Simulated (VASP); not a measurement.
# SiTe2 (Fm-3m) in VASP: further runs

The runs below take SiTe2 through single point, relaxation of cell and atoms, with r2SCAN.

Everything below comes from runs of VASP 6.6.1. Logs are shortened: lines on timing, memory, paths and dates and some standing lists are left out, and cuts for length are marked.

## Step 1: The cell of the first run

It takes space group Fm-3m (No. 225, cubic). Conventional cell: a = 6.933 Å, b = 6.933 Å, c = 6.933 Å, α = 90.00°, β = 90.00°, γ = 90.00°. Si (site symmetry m-3m) has 8 Te at 3.00 Å within 4.0 Å. Te (site symmetry -43m) has 4 Si at 3.00 Å and 6 Te at 3.47 Å within 4.0 Å.

## Step 2: Single point, r2SCAN

Input file POSCAR:

```
SiTe2
1.0
    0.0000000000      3.4667140528      3.4667140528
    3.4667140528      0.0000000000      3.4667140528
    3.4667140528      3.4667140528      0.0000000000
Si Te
1 2
Direct
    0.0000000000      0.0000000000      0.0000000000
    0.2500000000      0.2500000000      0.2500000000
    0.7500000000      0.7500000000      0.7500000000
```

Input file INCAR.step1:

```
ALGO = Normal
EDIFF = 1E-5
ENCUT = 550
GGA = PE
GGA_COMPAT = False
ISMEAR = 0
LASPH = True
LCHARG = False
LREAL = False
LWAVE = True
NBANDS = 15
NELM = 120
PREC = Accurate
SIGMA = 0.01
```

Input file INCAR.step2:

```
ALGO = Normal
EDIFF = 1E-6
ENCUT = 550
GGA_COMPAT = False
ISIF = 2
ISMEAR = 0
ISTART = 1
LASPH = True
LCHARG = False
LMIXTAU = True
LREAL = False
LWAVE = False
METAGGA = R2SCAN
NBANDS = 15
NELM = 120
PREC = Accurate
SIGMA = 0.01
```

Input file KPOINTS:

```
k-points
0
Gamma
  6 6 6
```

Potentials or basis: VASP PAW PBE potentials, release 64 (Si, Te).

The run is started by

```console
$ cat potpaw_PBE.64/Si/POTCAR potpaw_PBE.64/Te/POTCAR > POTCAR
$ cp INCAR.step1 INCAR
$ mpirun -np 1 vasp_std > vasp.out
$ cp INCAR.step2 INCAR
$ mpirun -np 1 vasp_std > vasp.out
```

OUTCAR:

```text
EDIFF = 1E-6
   ENCUT = 550
   ISIF = 2
   ISMEAR = 0
   ISTART = 1
   LASPH = True
   LREAL = False
   METAGGA = R2SCAN
   NELM = 120
   PREC = Accurate

 ion  position               nearest neighbor table
   1  0.000  0.000  0.000-   3 3.00   3 3.00   3 3.00   2 3.00   2 3.00   2 3.00   3 3.00   2 3.00

   2  0.250  0.250  0.250-   1 3.00   1 3.00   1 3.00   1 3.00   3 3.47   3 3.47   3 3.47   3 3.47
                             3 3.47   3 3.47
   3  0.750  0.750  0.750-   1 3.00   1 3.00   1 3.00   1 3.00   2 3.47   2 3.47   2 3.47   2 3.47
                             2 3.47   2 3.47

  LATTYP: Found a face centered cubic cell.
 ALAT       =     6.9334281056

  Lattice vectors:

 A1 = (   0.0000000000,   3.4667140528,   3.4667140528)
 A2 = (   3.4667140528,   0.0000000000,   3.4667140528)
 A3 = (   3.4667140528,   3.4667140528,   0.0000000000)

Analysis of symmetry for initial positions (statically):
=====================================================================
 Subroutine PRICEL returns:
 Original cell was already a primitive cell.

 Routine SETGRP: Setting up the symmetry group for a
 face centered cubic supercell.

 Subroutine GETGRP returns: Found 48 space group operations
 (whereof 48 operations were pure point group operations)
 out of a pool of 48 trial point group operations.

The static configuration has the point symmetry O_h .

Analysis of symmetry for dynamics (positions and initial velocities):
=====================================================================
 Subroutine PRICEL returns:
 Original cell was already a primitive cell.

 Routine SETGRP: Setting up the symmetry group for a
 face centered cubic supercell.

 Subroutine GETGRP returns: Found 48 space group operations
 (whereof 48 operations were pure point group operations)
 out of a pool of 48 trial point group operations.

The dynamic configuration has the point symmetry O_h .

 Subroutine INISYM returns: Found 48 space group operations
 (whereof 48 operations are pure point group operations),
 and found     1 'primitive' translations

----------------------------------------------------------------------------------------

                                     Primitive cell

  volume of cell :      83.3267

  direct lattice vectors                    reciprocal lattice vectors
     0.000000000  3.466714053  3.466714053    -0.144228798  0.144228798  0.144228798
     3.466714053  0.000000000  3.466714053     0.144228798 -0.144228798  0.144228798
     3.466714053  3.466714053  0.000000000     0.144228798  0.144228798 -0.144228798

  length of vectors
     4.902674030  4.902674030  4.902674030     0.249811606  0.249811606  0.249811606

  position of ions in fractional coordinates (direct lattice)
     0.000000000  0.000000000  0.000000000
     0.250000000  0.250000000  0.250000000
     0.750000000  0.750000000  0.750000000

  ion indices of the primitive-cell ions
   primitive index   ion index
                 1           1
                 2           2
                 3           3

----------------------------------------------------------------------------------------

 KPOINTS: k-points

Automatic generation of k-mesh.
 Grid dimensions read from file:
 generate k-points for:    6    6    6

 Generating k-lattice:

  Cartesian coordinates                     Fractional coordinates (reciprocal lattice)
    -0.024038133  0.024038133  0.024038133     0.166666667  0.000000000  0.000000000
     0.024038133 -0.024038133  0.024038133     0.000000000  0.166666667  0.000000000
     0.024038133  0.024038133 -0.024038133     0.000000000  0.000000000  0.166666667

  Length of vectors
     0.041635268  0.041635268  0.041635268

  Shift w.r.t. Gamma in fractional coordinates (k-lattice)
     0.000000000  0.000000000  0.000000000

 Subroutine IBZKPT returns following result:
 ===========================================

 Found     16 irreducible k-points:

 Following reciprocal coordinates:
            Coordinates               Weight
  0.000000  0.000000  0.000000      1.000000
  0.166667  0.000000  0.000000      8.000000
  0.333333  0.000000  0.000000      8.000000
  0.500000  0.000000  0.000000      4.000000
  0.166667  0.166667  0.000000      6.000000
  0.333333  0.166667  0.000000     24.000000
[... 8 lines left out ...]
 -0.333333  0.333333  0.166667     24.000000
 -0.333333  0.500000  0.166667     12.000000
   k-points           NKPTS =     16   k-points in BZ     NKDIM =     16   number of bands    NBANDS=     15
   number of dos      NEDOS =    301   number of ions     NIONS =      3
   total plane-waves  NPLWV =  64000
   dimension x,y,z NGX =    40 NGY =   40 NGZ =   40
   dimension x,y,z NGXF=    80 NGYF=   80 NGZF=   80
   ions per type =               1   2
   NGX,Y,Z   is equivalent  to a cutoff of  13.56, 13.56, 13.56 a.u.
   NGXF,Y,Z  is equivalent  to a cutoff of  27.13, 27.13, 27.13 a.u.
 SYSTEM =  unknown system
   PREC   = accura    normal or accurate (medium, high low for compatibility)
   ISTART =      1    job   : 0-new  1-cont  2-samecut
   ICHARG =      0    charge: 1-file 2-atom 10-const
   ISPIN  =      1    spin polarized calculation?
   LNONCOLLINEAR =      F non collinear calculations
   LSORBIT =      F    spin-orbit coupling
   LASPH  =      T    aspherical Exc in radial PAW
   ENCUT  =  550.0 eV  40.42 Ry    6.36 a.u.   9.37  9.37  9.37*2*pi/ulx,y,z
   NELM   =    120;   NELMIN=  2; NELMDL=  0     # of ELM steps
   EDIFF  = 0.1E-05   stopping-criterion for ELM
   LREAL  =      F    real-space projection
   EDIFFG = 0.1E-04   stopping-criterion for IOM
   NSW    =      0    number of steps for IOM
   IBRION =     -1    ionic relax: 0-MD 1-quasi-New 2-CG
   NFREE  =      0    steps in history (QN), initial steepest desc. (CG)
   ISIF   =      2    stress and relaxation
   ISYM   =      2    0-nonsym 1-usesym 2-fastsym
   POTIM  = 0.5000    time-step for ionic-motion
   TEBEG  =    0.0;   TEEND  =   0.0 temperature during run
   PSTRESS=    0.0 pullay stress
   NELECT =      16.0000    total number of electrons
   NUPDOWN=      -1.0000    fix difference up-down
   EMIN   =  10.00;   EMAX   =-10.00  energy-range for DOS
   EFERMI =   0.00;   METHOD = LEGACY
   ISMEAR =     0;   SIGMA  =   0.01  broadening in eV -4-tet -1-fermi 0-gaus
   EFERMI_NEDOS =   21; number of points for ismear=-14 and -15
   IALGO  =     38    algorithm
   IMIX   =      4    mixing-type and parameters
     AMIX     =   0.40;   BMIX     =  1.00
     AMIX_MAG =   1.60;   BMIX_MAG =  1.00
  volume/ion in A,a.u.               =      27.78       187.44
  Fermi-wavevector in a.u.,A,eV,Ry     =   0.944467  1.784784 12.136642  0.892018
  Thomas-Fermi vector in A             =   2.072275
   LORBIT       =      0    0 simple, 1 ext, 2 COOP (PROOUT), +10 PAW based schemes
   METAGGA = R2SCAN    functional components
   LHFCALC =     F    Hartree Fock is set to
   AEXX    =    0.0000 exact exchange contribution
   IVDW    =     0    specifies the selected vdW correction
   LEPSILON=     F    determine dielectric tensor
   LRPA    =     F    only Hartree local field effects (RPA)
 non-spin polarized calculation
 Gauss-broadening in eV      SIGMA  =   0.01
  energy-cutoff  :      550.00
  volume of cell :       83.33
 maximum number of plane-waves:      2457
 NGX is ok and might be reduce to    40
   NGX = 19   NGY = 19   NGZ = 19

 number of electron      16.0000001 magnetization

 Free energy of the ion-electron system (eV)
  ---------------------------------------------------
  ext. energy  EPLUGINS =         0.00000000
  ---------------------------------------------------
  free energy    TOTEN  =       -57.88377273 eV

  energy without entropy =      -57.88352306  energy(sigma->0) =      -57.88364790

 E-fermi :   6.5069     XC(G=0):  -9.9777

 val. band max:        6.4635948443   @ k =   0.5000   0.3333   0.0000
 cond. band min:       6.5116319979   @ k =   0.3333   0.3333   0.0000
 fundamental gap:      0.0480371536
 Fermi energy:         6.5068627136

 k-point     1 :       0.0000    0.0000    0.0000
  band No.  band energies     occupation
      1      -7.5491      2.00000
      2      -3.0990      2.00000
      3       2.0018      2.00000
      4       2.9601      2.00000
      5       2.9601      2.00000
      6       2.9601      2.00000
      7       4.4506      2.00000
      8       4.4506      2.00000
      9       4.4506      2.00000
     10       8.1289      0.00000
     11       8.1289      0.00000
     12       8.1289      0.00000
     13      11.0764      0.00000
     14      11.0764      0.00000
     15      12.7942      0.00000

 k-point     2 :       0.1667    0.0000    0.0000
  band No.  band energies     occupation
      1      -7.3238      2.00000
      2      -3.4773      2.00000
      3       1.0008      2.00000
      4       2.8372      2.00000
      5       2.8372      2.00000
      6       3.0359      2.00000
      7       4.4287      2.00000
      8       4.4287      2.00000
      9       5.9964      2.00000
     10       8.1203      0.00000
     11       8.1203      0.00000
     12       8.1932      0.00000
     13      12.1012      0.00000
     14      12.1012      0.00000
     15      13.5776      0.00000
[... 221 lines left out ...]
      3      -1.9495      2.00000
      4       0.9739      2.00000
      5       3.1409      2.00000
      6       3.3155      2.00000
      7       5.8015      2.00000
      8       6.5416      0.00000
      9       7.1871      0.00000
     10       8.5716      0.00000
     11      10.2303      0.00000
     12      10.2400      0.00000
     13      12.9050      0.00000
     14      14.0913      0.00000
     15      15.0638      0.00000

 k-point    16 :      -0.3333    0.5000    0.1667
  band No.  band energies     occupation
      1      -5.5581      2.00000
      2      -4.8796      2.00000
      3      -2.3962      2.00000
      4       0.7019      2.00000
      5       2.1857      2.00000
      6       4.8026      2.00000
      7       4.9979      2.00000
      8       7.3957      0.00000
      9       8.1233      0.00000
     10       8.7486      0.00000
     11       9.8261      0.00000
     12      10.2769      0.00000
     13      13.3594      0.00000
     14      14.4092      0.00000
     15      14.6949      0.00000

------------------------ aborting loop because EDIFF is reached ----------------------------------------

  FORCE on cell =-STRESS in cart. coord.  units (eV):
  Direction    XX          YY          ZZ          XY          YZ          ZX
  --------------------------------------------------------------------------------------
  -------------------------------------------------------------------------------------
  Total       -0.0113962     -0.0113962     -0.0113962      0.0000000      0.0000000     -0.0000000
  in kB       -0.2191225     -0.2191225     -0.2191225      0.0000000      0.0000000     -0.0000000
  external PRESSURE =      -0.2191225 kB  Pullay stress =       0.0000000 kB

 VOLUME and BASIS-vectors are now :
 -----------------------------------------------------------------------------
  energy-cutoff  :      550.00
  volume of cell :       83.33
      direct lattice vectors                 reciprocal lattice vectors
     0.000000000  3.466714053  3.466714053    -0.144228798  0.144228798  0.144228798
     3.466714053  0.000000000  3.466714053     0.144228798 -0.144228798  0.144228798
     3.466714053  3.466714053  0.000000000     0.144228798  0.144228798 -0.144228798

 POSITION                                       TOTAL-FORCE (eV/Angst)
 -----------------------------------------------------------------------------------
      0.00000      0.00000      0.00000         0.000000     -0.000000     -0.000000
      1.73336      1.73336      1.73336         0.000000      0.000000      0.000000
      5.20007      5.20007      5.20007        -0.000000     -0.000000     -0.000000
 -----------------------------------------------------------------------------------
    total drift:                               -0.000000     -0.000000      0.000000

  FREE ENERGIE OF THE ION-ELECTRON SYSTEM (eV)
  ---------------------------------------------------
  free  energy   TOTEN  =       -57.8837727339 eV

  energy  without entropy=      -57.8835230619  energy(sigma->0) =      -57.88364790
```

It took 2.7 min on 1 thread of AMD EPYC 7R43 (Zen 3), shared host; peak memory 0.22 GiB.

What came out:

* Free energy: -57.8838 eV
* Pressure: 0.0 GPa
* Band gap on the k mesh: zero (bands 8 and 9 overlap by 2.95 eV)

Caveat: the PAW data sets were made with another functional, which shifts forces and pressure a little; spin-orbit coupling is left out, which moves the levels of the heavy elements.

## Step 3: Relaxation of cell and atoms, r2SCAN

This run uses another cell than the first one, of 25.63 Å³/atom.

Input file POSCAR:

```
SiTe2
1.0
    0.0000000000      3.3750000000      3.3750000000
    3.3750000000      0.0000000000      3.3750000000
    3.3750000000      3.3750000000      0.0000000000
Si Te
1 2
Direct
    0.0000000000      0.0000000000      0.0000000000
    0.2500000000      0.2500000000      0.2500000000
    0.7500000000      0.7500000000      0.7500000000
```

Input file INCAR.step1:

```
SYSTEM = SiTe2
  PREC = Accurate
  ENCUT = 550
  ISMEAR = 0
  SIGMA = 0.01
  LREAL = .False.
  LASPH = .True.
  NELM = 120
  GGA = PE
  ALGO = Normal
  EDIFF = 1E-5
  LWAVE = .True.
  LCHARG = .False.
  GGA_COMPAT = .False.
  IBRION = 2
  ISIF = 3
  EDIFFG = -0.005
  NELMIN = 4
  NSW = 100
```

Input file INCAR.step2:

```
SYSTEM = SiTe2
  PREC = Accurate
  ENCUT = 550
  EDIFF = 1E-7
  ISMEAR = 0
  SIGMA = 0.01
  LREAL = .False.
  LASPH = .True.
  NELM = 120
  ALGO = Normal
  ISIF = 3
  LWAVE = .False.
  LCHARG = .False.
  METAGGA = R2SCAN
  LMIXTAU = .True.
  IBRION = 2
  NSW = 80
  EDIFFG = -0.02
  ISTART = 1
  GGA_COMPAT = .False.
  NELMIN = 4
```

Input file KPOINTS:

```
regular mesh
0
Gamma
  6 6 6
  0 0 0
```

Potentials or basis: VASP PAW PBE potentials, release 64 (Si, Te).

The run is started by

```console
$ cat potpaw_PBE.64/Si/POTCAR potpaw_PBE.64/Te/POTCAR > POTCAR
$ cp INCAR.step1 INCAR
$ mpirun -np 1 vasp_std > vasp.out
$ cp INCAR.step2 INCAR
$ mpirun -np 1 vasp_std > vasp.out
```

It took 9.8 min on 1 thread of AMD EPYC 7R43 (Zen 3), shared host; peak memory 0.22 GiB.

It converged, with:

| Item | Value |
| --- | --- |
| Free energy | -57.8832 eV |
| Relaxed volume | 27.75 Å³/atom |
| Relaxed cell | a = 4.901 Å, b = 4.901 Å, c = 4.901 Å, α = 60.00°, β = 60.00°, γ = 60.00° |
| Space group after relaxing (to 0.1 Å) | Fm-3m (No. 225) |
| Energy gained by relaxing | 28.9 meV/atom |
| Ionic steps | 3 |
| Pressure after relaxing | 0.0 GPa |
| Band gap on the k mesh | zero (bands 8 and 9 overlap by 2.95 eV) |

Step by step:
```
step  energy change (eV)  largest force (eV/Å)  pressure (GPa)  volume (Å³)
   1              0.0000                0.0000            4.67        76.89
   2             -0.0781                0.0000           -1.21        85.50
   3             -0.0866                0.0000            0.02        83.26
```

Final structure:
```cif
data_structure
_symmetry_space_group_name_H-M 'P 1'
_symmetry_Int_Tables_number 1
_cell_length_a 4.9014
_cell_length_b 4.9014
_cell_length_c 4.9014
_cell_angle_alpha 60.000
_cell_angle_beta 60.000
_cell_angle_gamma 60.000
_cell_volume 83.26
loop_
_atom_site_label
_atom_site_type_symbol
_atom_site_fract_x
_atom_site_fract_y
_atom_site_fract_z
_atom_site_occupancy
Si1 Si 0.00000 0.00000 0.00000 1
Te1 Te 0.25000 0.25000 0.25000 1
Te2 Te 0.75000 0.75000 0.75000 1
```

Levels at points of the mesh, in eV from the Fermi level:
```csv
k point,band 4,band 5,band 6,band 7,band 8,band 9,band 10,band 11,band 12
"(0.00, 0.00, 0.00)",-3.55,-3.55,-3.55,-2.06,-2.06,-2.06,1.62,1.62,1.62
"(0.50, 0.00, 0.00)",-3.85,-3.85,-2.75,-2.57,-2.57,1.01,3.13,3.13,4.03
"(0.50, 0.50, 0.00)",-5.48,-5.48,-2.37,0.69,0.69,1.92,2.14,3.85,3.85
```

Caveat: the PAW data sets were made with another functional, which shifts forces and pressure a little; spin-orbit coupling is left out, which moves the levels of the heavy elements.
